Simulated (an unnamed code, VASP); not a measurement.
Two plane-wave programs on NiBO3

```
CELL_PARAMETERS angstrom
2.27118 3.93380 0.00000
-2.27118 3.93380 0.00000
0.00000 -2.62253 4.84454
ATOMIC_POSITIONS crystal
O 0.95163 0.25000 0.75000
O 0.54837 0.95163 0.75000
O 0.25000 0.54837 0.75000
O 0.04837 0.75000 0.25000
O 0.45163 0.04837 0.25000
O 0.75000 0.45163 0.25000
Ni 0.00000 0.00000 0.00000
Ni 0.50000 0.50000 0.50000
B 0.25000 0.25000 0.75000
B 0.75000 0.75000 0.25000
```

The cell was built by a generator and needn't be a form met in nature.

Alike in both runs: task single point; functional PBEsol; k mesh 7 × 7 × 7; no spin polarisation.

```csv
,VASP,unnamed code
version,VASP 6.6.1,unnamed code
potentials or method,"VASP PAW PBE potentials, release 64 (O, Ni, B)",PAW plane waves
plane-wave cutoff (eV),520,420
occupations,"fermi-dirac, width 0.1 eV",fermi-dirac
valence electrons in the cell,62,78
```

The unnamed code gave:

| Quantity | Value |
| --- | --- |
| pressure (GPa) | -6.0 |
| largest component of the traceless stress (GPa) | 7.78 |
| rms of the force components (eV/Å) | 0.731 |

Question: Which values does VASP return?

Answer: Pressure (GPa): -5.5; largest component of the traceless stress (GPa): 8.30; rms of the force components (eV/Å): 0.765.

Atom by atom the forces differ by 0.034 eV/Å (rms over components). The two sets of potentials don't hold the same shells in valence. The unnamed code warned: «structure_snapped_to_symmetry».

Caveats: the PAW data sets were made with another functional, which shifts forces and pressure a little (VASP); the run has no spin polarisation; semilocal functionals often make such compounds metallic where correlation or magnetic order opens a gap, which also shifts bond lengths. With open d or f shells a metallic result of PBEsol can be an artefact of self-interaction; +U or a hybrid may open a gap. Spin polarisation is off, so any magnetic state and its effect on volume and gap are missing.
